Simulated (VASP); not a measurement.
Relaxed, unreconstructed slabs of SrO (rock salt). Calculation: PBE GGA, VASP's PBE PAW potentials (set 64) (plane waves; VASP).

Slab and bulk use different k-meshes, so the surface energy is good to a few per cent at best.

Question: Order the faces (110) [16 atoms], (100) [12 atoms] by surface energy, lowest first.

Answer: (100) [12 atoms] (0.51 J/m²), (110) [16 atoms] (1.14 J/m²)

Runs of the series that failed, ran out of time, didn't relax or are held back are left out, and each face is given by its thickest slab.

The cell is a thin slab with vacuum, built from SrO (rock salt).
